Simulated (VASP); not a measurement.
# SmAgTe2 (R-3m) in VASP: further runs, part 2 of 2

VASP 6.6.1. The steps go on from the part before.

## Step 3: Single point, PBE

Contents of INCAR:

```
PREC     = Accurate       # precision mode
ENCUT    = 500            # plane-wave cutoff, eV
EDIFF    = 1E-6           # SCF threshold, eV
ISMEAR   = 0              # smearing method
SIGMA    = 0.1            # smearing width, eV
LREAL    = False          # projectors in reciprocal space
LASPH    = True           # aspherical terms in the spheres
NELM     = 200            # most SCF steps
ALGO     = Normal         # electronic algorithm
ISIF     = 2              # what is computed and relaxed
LWAVE    = False          # write WAVECAR
LCHARG   = True           # write CHGCAR
GGA      = PE             # functional
LELF     = True           # ELF
LVHAR    = True         
NBANDS   = 44             # bands
GGA_COMPAT= False        
LMAXMIX  = 6              # l up to which the mixer works
```

Contents of KPOINTS:

```
regular mesh
0
Gamma
  4 4 2
```

Contents of POSCAR:

```
SmAgTe2
1.0
    4.4793939394      0.0000000000      0.0000000000
   -2.2396969697      1.2930896484      6.9710733871
    0.0000000000     -7.7585378901      0.0000000000
Sm Ag Te
2 2 4
Direct
    0.0000000000      0.0000000000      0.0000000000
    0.5000000000      0.0000000000      0.5000000000
    0.7500000000      0.5000000000      0.2500000000
    0.2500000000      0.5000000000      0.7500000000
    0.3705630819      0.7411261637      0.1235210273
    0.8705630819      0.7411261637      0.6235210273
    0.1294369181      0.2588738363      0.3764789727
    0.6294369181      0.2588738363      0.8764789727
```

Potentials or basis: VASP PAW PBE potentials, release 64 (Sm_3, Ag, Te), 4f in core.

Started as:

```sh
> cat potpaw_PBE.64/Sm_3/POTCAR potpaw_PBE.64/Ag/POTCAR potpaw_PBE.64/Te/POTCAR > POTCAR
> mpirun -np 1 vasp_std > vasp.out
```

OUTCAR:

```text
PREC = Accurate
   ENCUT = 500
   EDIFF = 1E-6
   ISMEAR = 0
   LREAL = False
   LASPH = True
   NELM = 200
   ISIF = 2
   GGA = PE

 ion  position               nearest neighbor table
   1  0.000  0.000  0.000-   6 3.15   7 3.15   8 3.15   5 3.15   8 3.15   5 3.15
   2  0.500  0.000  0.500-   5 3.15   8 3.15   7 3.15   6 3.15   6 3.15   7 3.15
   3  0.750  0.500  0.250-   5 3.08   7 3.08   6 3.08   8 3.08   5 3.08   7 3.08
   4  0.250  0.500  0.750-   6 3.08   8 3.08   7 3.08   5 3.08   6 3.08   8 3.08
[... 878 lines left out ...]
  Total        0.5859635      0.1578295      0.2234501      0.0000000      0.0104425      0.0000000
  in kB        3.8750952      1.0437582      1.4777205      0.0000000      0.0690584      0.0000000
  external PRESSURE =       2.1321913 kB  Pullay stress =       0.0000000 kB

 VOLUME and BASIS-vectors are now :
 -----------------------------------------------------------------------------
  energy-cutoff  :      500.00
  volume of cell :      242.27
      direct lattice vectors                 reciprocal lattice vectors
     4.479393939  0.000000000  0.000000000     0.223244487  0.000000000  0.071724966
    -2.239696970  1.293089648  6.971073387     0.000000000  0.000000000  0.143449932
     0.000000000 -7.758537890  0.000000000     0.000000000 -0.128890264  0.023908322

 POSITION                                       TOTAL-FORCE (eV/Angst)
 -----------------------------------------------------------------------------------
      0.00000      0.00000      0.00000        -0.000000     -0.000000      0.000000
      2.23970     -3.87927      0.00000        -0.000000     -0.000000      0.000000
      2.23970     -1.29309      3.48554         0.000000     -0.000000      0.000000
      0.00000     -5.17236      3.48554         0.000000     -0.000000      0.000000
      0.00000     -0.00000      5.16644        -0.000000      0.002760     -0.049793
      2.23970     -3.87927      5.16644        -0.000000      0.002760     -0.049793
     -0.00000     -2.58618      1.80463         0.000000     -0.002760      0.049793
      2.23970     -6.46545      1.80463         0.000000     -0.002760      0.049793
 -----------------------------------------------------------------------------------
    total drift:                                0.000000     -0.000000     -0.000000

  FREE ENERGIE OF THE ION-ELECTRON SYSTEM (eV)
  ---------------------------------------------------
  free  energy   TOTEN  =       -33.9946420834 eV

  energy  without entropy=      -33.9946420827  energy(sigma->0) =      -33.99464208
```

OSZICAR:

```text
N       E                     dE             d eps       ncg     rms          rms(c)
DAV:   1     0.452467377517E+03    0.45247E+03   -0.28644E+04  1232   0.131E+03
DAV:   2    -0.950376522016E+01   -0.46197E+03   -0.44838E+03  1368   0.300E+02
DAV:   3    -0.342001425069E+02   -0.24696E+02   -0.24334E+02  1496   0.626E+01
DAV:   4    -0.347949836503E+02   -0.59484E+00   -0.59106E+00  1520   0.997E+00
DAV:   5    -0.348107300779E+02   -0.15746E-01   -0.15735E-01  1632   0.165E+00    0.995E+00
DAV:   6    -0.339581355606E+02    0.85259E+00   -0.29455E+00  1352   0.137E+01    0.676E+00
DAV:   7    -0.339803673888E+02   -0.22232E-01   -0.11879E+00  1340   0.373E+00    0.398E+00
DAV:   8    -0.339910952891E+02   -0.10728E-01   -0.52601E-02  1532   0.122E+00    0.158E+00
DAV:   9    -0.339944160232E+02   -0.33207E-02   -0.69450E-03  1408   0.507E-01    0.464E-01
DAV:  10    -0.339945020372E+02   -0.86014E-04   -0.16522E-03  1396   0.180E-01    0.247E-01
DAV:  11    -0.339946177893E+02   -0.11575E-03   -0.76207E-04  1396   0.154E-01    0.428E-02
DAV:  12    -0.339946383458E+02   -0.20557E-04   -0.14314E-04  1348   0.692E-02    0.287E-02
DAV:  13    -0.339946407564E+02   -0.24106E-05   -0.69615E-06  1384   0.162E-02    0.112E-02
DAV:  14    -0.339946422985E+02   -0.15420E-05   -0.38994E-06  1176   0.966E-03    0.375E-03
DAV:  15    -0.339946420834E+02    0.21503E-06   -0.67274E-07   780   0.532E-03
   1 F= -.33994642E+02 E0= -.33994642E+02  d E =-.680427E-09
```

stdout:

```text
POSCAR found type information on POSCAR SmAgTe
 POSCAR found :  3 types and       8 ions
 scaLAPACK will be used
 LDA part: xc-table for (Slater+PW92), standard interpolation
 POSCAR, INCAR and KPOINTS ok, starting setup
 FFT: planning ... GRIDC
 FFT: planning ... GRID_SOFT
 FFT: planning ... GRID
 WAVECAR not read
 entering main loop
```

Wall time 68 s (1 thread of Intel Xeon 6975P-C (Granite Rapids), shared host); peak memory 0.42 GiB.

What came out:

| Item | Value |
| --- | --- |
| Free energy | -33.9946 eV |
| Pressure | 0.2 GPa |
| Largest force | 0.050 eV/Å |
| Band gap on the k mesh | 0.81 eV |

Forces in eV/Å, atoms in the order of the input:
```
Sm   0.000  0.000  0.000
Sm   0.000  0.000  0.000
Ag   0.000  0.000  0.000
Ag   0.000  0.000  0.000
Te   0.000  0.003 -0.050
Te   0.000  0.003 -0.050
Te   0.000 -0.003  0.050
Te   0.000 -0.003  0.050
```

Stress tensor (GPa, compression positive):
```
0.39 0.00 0.00
0.00 0.10 0.01
0.00 0.01 0.15
```

Caveat: spin-orbit coupling is left out, which moves the levels of the heavy elements; the 4f electrons are frozen in the core, so they carry no moment and show no levels. Spin polarisation is off, so any magnetic state and its effect on volume and gap are missing.

## Step 4: Relaxation of cell and atoms, PBE

This run uses another cell than the first one, of 27.71 Å³/atom.

Contents of INCAR:

```
PREC     = Accurate       # precision mode
ENCUT    = 500            # plane-wave cutoff, eV
EDIFF    = 1E-7           # SCF threshold, eV
ISMEAR   = 0              # smearing method
SIGMA    = 0.1            # smearing width, eV
LREAL    = False          # projectors in reciprocal space
LASPH    = True           # aspherical terms in the spheres
NELM     = 200            # most SCF steps
ALGO     = Normal         # electronic algorithm
ISIF     = 3              # what is computed and relaxed
LWAVE    = False          # write WAVECAR
LCHARG   = False          # write CHGCAR
GGA      = PE             # functional
IBRION   = 2              # ionic algorithm
NSW      = 90             # ionic steps
EDIFFG   = -0.04          # ionic threshold
GGA_COMPAT= False        
NELMIN   = 4            
LMAXMIX  = 6              # l up to which the mixer works
```

Contents of KPOINTS:

```
regular mesh
0
Gamma
  6 6 6
```

Contents of POSCAR:

```
SmAgTe2
1.0
    2.0322996500      1.1733487500      7.7478123100
   -2.0322996500      1.1733487500      7.7478123100
    0.0000000000     -2.3466975000      7.7478123100
Sm Ag Te
1 1 2
Direct
    0.0000000000      0.0000000000      0.0000000000
    0.5000000000      0.5000000000      0.5000000000
    0.2317900100      0.2317900100      0.2317900100
    0.7682099900      0.7682099900      0.7682099900
```

Potentials or basis: VASP PAW PBE potentials, release 64 (Sm_3, Ag, Te), 4f in core.

Started as:

```sh
> cat potpaw_PBE.64/Sm_3/POTCAR potpaw_PBE.64/Ag/POTCAR potpaw_PBE.64/Te/POTCAR > POTCAR
> mpirun -np 1 vasp_std > vasp.out
```

OUTCAR:

```text
PREC = Accurate
   ENCUT = 500
   EDIFF = 1E-7
   ISMEAR = 0
   LREAL = False
   LASPH = True
   NELM = 200
   ISIF = 3
   GGA = PE
   IBRION = 2
   NSW = 90
   EDIFFG = -0.04
   NELMIN = 4

 ion  position               nearest neighbor table
   1  0.000  0.000  0.000-   4 3.33   3 3.33   4 3.33   4 3.33   3 3.33   3 3.33
   2  0.500  0.500  0.500-   3 2.79   4 2.79   3 2.79   3 2.79   4 2.79   4 2.79
   3  0.232  0.232  0.232-   2 2.79   2 2.79   2 2.79   1 3.33   1 3.33   1 3.33
   4  0.768  0.768  0.768-   2 2.79   2 2.79   2 2.79   1 3.33   1 3.33   1 3.33

  LATTYP: Found a trigonal (rhomboedric) cell.
 ALAT       =     8.0954051627
 COS(alpha) =     0.8739542225

  Lattice vectors:

 A1 = (   2.0322996500,   1.1733487500,   7.7478123100)
[... 172 lines left out ...]
--------------------------------------- Ionic step        1  -------------------------------------------

 number of electron      34.0000001 magnetization

 Free energy of the ion-electron system (eV)
  ---------------------------------------------------
  ext. energy  EPLUGINS =         0.00000000
  ---------------------------------------------------
  free energy    TOTEN  =       -15.65499044 eV

  energy without entropy =      -15.63832966  energy(sigma->0) =      -15.64666005

 E-fermi :   6.2862     XC(G=0): -10.0450

 val. band max:        6.2671719020   @ k =   0.5000   0.1667   0.1667
 cond. band min:       6.2890838415   @ k =  -0.3333   0.5000   0.1667
 fundamental gap:      0.0219119395
 Fermi energy:         6.2861883330
[... 1464 lines left out ...]
--------------------------------------- Ionic step        9  -------------------------------------------

 number of electron      34.0000002 magnetization

 Free energy of the ion-electron system (eV)
  ---------------------------------------------------
  ext. energy  EPLUGINS =         0.00000000
  ---------------------------------------------------
  free energy    TOTEN  =       -17.02276852 eV

  energy without entropy =      -17.02276852  energy(sigma->0) =      -17.02276852

 E-fermi :   5.3436     XC(G=0):  -9.5826

 val. band max:        4.9313706362   @ k =   0.5000   0.5000   0.5000
 cond. band min:       5.7504407139   @ k =   0.5000   0.5000  -0.0000
 fundamental gap:      0.8190700777
 Fermi energy:         5.3435521993
[... 607 lines left out ...]
  FREE ENERGIE OF THE ION-ELECTRON SYSTEM (eV)
  ---------------------------------------------------
  free  energy   TOTEN  =       -17.0227685174 eV

  energy  without entropy=      -17.0227685173  energy(sigma->0) =      -17.02276852

 reached required accuracy - stopping structural energy minimisation
```

Run time: 10 min. Hardware: 1 thread of Intel Xeon 6975P-C (Granite Rapids), shared host; peak memory 0.62 GiB.

What came out:

| Property | Result |
| --- | --- |
| Free energy | -17.0228 eV |
| Relaxed volume | 30.30 Å³/atom |
| Relaxed cell | a = 7.424 Å, b = 7.424 Å, c = 7.424 Å, α = 35.16°, β = 35.16°, γ = 35.16° |
| Space group after relaxing (to 0.1 Å) | R-3m (No. 166) |
| Energy gained by relaxing | 341.9 meV/atom |
| Ionic steps | 9 |
| Pressure after relaxing | 0.0 GPa |
| Largest force after relaxing | 0.025 eV/Å |
| Band gap on the k mesh | 0.82 eV (least direct gap 1.58 eV) |

Forces in eV/Å, atoms in the order of the input:
```
Sm   0.000  0.000  0.000
Ag   0.000  0.000  0.000
Te   0.000  0.000  0.025
Te   0.000  0.000 -0.025
```

Step by step:
```csv
step,energy change (eV),largest force (eV/Å),pressure (GPa),volume (Å³)
1,0.0000,2.3698,4.08,110.85
2,-0.8095,1.5562,-1.45,122.34
3,-1.0242,0.9490,-4.42,133.22
4,-1.3631,0.0541,-0.13,121.64
5,-1.3640,0.0015,-0.39,122.19
6,-1.3673,0.0121,0.07,121.08
7,-1.3674,0.0134,0.11,120.96
8,-1.3674,0.0139,0.12,120.92
9,-1.3678,0.0248,0.02,121.19
```

Final structure:
```
Sm Ag Te
1.0
     2.24238    1.29464    6.95770
    -2.24238    1.29464    6.95770
     0.00000   -2.58928    6.95770
Sm Ag Te
1 1 2
Direct
  0.00000 0.00000 0.00000
  0.50000 0.50000 0.50000
  0.24659 0.24659 0.24659
  0.75341 0.75341 0.75341
```

Levels at points of the mesh, in eV from the valence-band top:
```csv
k point,band 15,band 16,band 17,band 18,band 19,band 20
"(0.00, 0.00, 0.00)",-0.56,-0.56,-0.23,1.68,1.69,1.69
"(0.50, 0.00, 0.00)",-2.37,-0.92,-0.45,1.15,2.83,2.92
"(0.50, 0.50, 0.00)",-1.45,-1.27,-0.90,0.82,1.47,3.02
"(0.50, 0.50, 0.50)",-1.98,0.00,0.00,1.58,1.62,1.62
```

Caveat: the electronic state changed during the relaxation; spin-orbit coupling is left out, which moves the levels of the heavy elements; the 4f electrons are frozen in the core, so they carry no moment and show no levels.

## Step 5: Summary

```tsv
task	cell	k mesh	smearing	gap on the mesh (eV)	pressure (GPa)	largest force (eV/Å)
single point	a = 7.435 Å, angles 35.1°, 4 atoms, atomic positions A	6 × 6 × 6	gaussian 0.05 eV	0.82	0.1	0.03
single point	a = 4.479, b = 7.435, c = 7.759 Å, angles 100.0, 90.0, 107.5°, 8 atoms, atomic positions B	4 × 4 × 2	gaussian 0.1 eV	0.81	0.2	0.05
relaxation of cell and atoms	relaxed from a = 8.095 Å, angles 29.1°, 4 atoms, atomic positions C	6 × 6 × 6	gaussian 0.1 eV	0.82	0.0	0.02
```

Alike in all rows: level PBE; potentials or basis VASP PAW PBE potentials, release 64 (Sm_3, Ag, Te), 4f in core; no spin polarisation; cutoff (eV) 500.

Caveats: spin-orbit coupling is left out, which moves the levels of the heavy elements; the 4f electrons are frozen in the core, so they carry no moment and show no levels; the electronic state changed during the relaxation (at least some runs).

Absolute energies hang on the potentials; compare differences alone.
